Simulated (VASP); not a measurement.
These are PBEsol GGA, VASP's PBE PAW potentials (set 64) (plane waves; VASP) values and carry that method's errors.

VASP ran on this input.

KPOINTS:
```
k-points along high-symmetry lines
15
Line-mode
Reciprocal
  0.000000   0.000000   0.000000 ! GAMMA
  0.000000   0.500000   0.000000 ! X

  0.000000   0.500000   0.000000 ! X
  0.500000   0.500000   0.000000 ! M

  0.500000   0.500000   0.000000 ! M
  0.000000   0.000000   0.000000 ! GAMMA

  0.000000   0.000000   0.000000 ! GAMMA
  0.500000   0.500000   0.500000 ! R

  0.500000   0.500000   0.500000 ! R
  0.000000   0.500000   0.000000 ! X

  0.500000   0.500000   0.500000 ! R
  0.500000   0.500000   0.000000 ! M
```

POSCAR:
```
Hg3ZnS4
1
    5.7497426313     0.0000000000    -0.0000000000
   -0.0000000000     5.7497426313    -0.0000000000
    0.0000000000    -0.0000000000     5.7497426313
Zn S Hg
1 4 3
Direct
  1.0000000000   0.0000000000   1.0000000000
  0.2349313769   0.2349313769   0.2349313769
  0.7650686231   0.7650686231   0.2349313769
  0.7650686231   0.2349313769   0.7650686231
  0.2349313769   0.7650686231   0.7650686231
  0.5000000000   0.5000000000   1.0000000000
  0.5000000000   0.0000000000   0.5000000000
  1.0000000000   0.5000000000   0.5000000000
```

**INCAR**
```
! general
SYSTEM  = Hg3ZnS4
PREC    = Accurate
ENCUT   = 400
LREAL   = F
LASPH   = T
ICHARG  = 11

! electronic loop
EDIFF   = 1E-7
NELM    = 100
ALGO    = Normal
LMAXMIX = 6

! smearing
ISMEAR  = 0
SIGMA   = 0.05

! functional
GGA     = PS

! output
LWAVE   = F
LCHARG  = F
LORBIT  = 11
```

POTCAR, in this order: Zn S Hg (PBE.64 set). Program: vasp_std. Read from the step before: CHGCAR.

Output

### OSZICAR
```
       N       E                     dE             d eps       ncg     rms          rms(c)
DAV:   1     0.525182499421E+03    0.52518E+03   -0.29556E+04  7740   0.136E+03
DAV:   2     0.237655128515E+02   -0.50142E+03   -0.48718E+03  8317   0.360E+02
DAV:   3    -0.212713419535E+02   -0.45037E+02   -0.44365E+02  9020   0.110E+02
DAV:   4    -0.224204174293E+02   -0.11491E+01   -0.11421E+01  8803   0.182E+01
DAV:   5    -0.224411436043E+02   -0.20726E-01   -0.20706E-01  9094   0.237E+00
DAV:   6    -0.224416599532E+02   -0.51635E-03   -0.51625E-03  8845   0.394E-01
DAV:   7    -0.224416782189E+02   -0.18266E-04   -0.18264E-04  9174   0.664E-02
DAV:   8    -0.224416789331E+02   -0.71418E-06   -0.71413E-06  8822   0.129E-02
DAV:   9    -0.224416789656E+02   -0.32464E-07   -0.32499E-07  7258   0.239E-03
   1 F= -.22441679E+02 E0= -.22439844E+02  d E =-.367001E-02
```

OUTCAR:
```
 val. band max:        1.9392997950   @ k =   0.0000   0.0000   0.0000

 cond. band min:       2.1378733474   @ k =   0.0000   0.0357   0.0000



 k-point     1 :       0.0000    0.0000    0.0000
  band No.  band energies     occupation
      1     -11.2378      2.00000
      2     -10.3653      2.00000
      3     -10.3653      2.00000
      4     -10.3653      2.00000
      5      -4.9132      2.00000
      6      -4.9132      2.00000
      7      -4.9132      2.00000
      8      -4.8720      2.00000
      9      -4.8720      2.00000
     10      -4.8194      2.00000
     11      -4.4444      2.00000
     12      -4.4444      2.00000
     13      -4.4444      2.00000
     14      -4.2738      2.00000
     15      -4.2738      2.00000
     16      -4.2738      2.00000
     17      -4.1792      2.00000
     18      -4.1792      2.00000
     19      -4.0100      2.00000
     20      -4.0100      2.00000
     21      -3.9144      2.00000
     22      -3.8140      2.00000
     23      -3.8140      2.00000
     24      -3.8140      2.00000
     25      -2.9576      2.00000
     26      -2.7162      2.00000
     27      -2.7162      2.00000
     28      -0.4094      2.00000
     29      -0.4094      2.00000
     30      -0.4094      2.00000
     31      -0.2342      2.00000
     32      -0.2342      2.00000
     33      -0.2342      2.00000
     34       1.9254      1.69829
     35       1.9254      1.69828
     36       1.9254      1.69828
     37       1.9393      1.47674
     38       4.8223      0.00000
     39       4.8223      0.00000
     40       5.3401      0.00000
     41       5.3401      0.00000
     42       5.3401      0.00000
     43       6.4457      0.00000

 k-point     2 :       0.0000    0.0357    0.0000
  band No.  band energies     occupation
      1     -11.2354      2.00000
      2     -10.3682      2.00000
      3     -10.3653      2.00000
      4     -10.3653      2.00000
      5      -4.9147      2.00000
      6      -4.9119      2.00000
...
```

The density is held fixed in this step, so its total energy and stress have no physical meaning. The band edges printed at the top of the OUTCAR excerpt don't give the gap: smearing partly fills band 37 at Γ, so VASP counts it as a valence band. The 72 electrons fill 36 bands, and the gap on this path is the 0.014 eV between bands 36 and 37 at Γ. Unless said otherwise, spin-orbit coupling is left out, though it shifts the bands of the heavy elements here.

The structure was generated: Hg3ZnS4 was put into an ordered model structure (P-43m), which need not be its known phase. It was relaxed first.
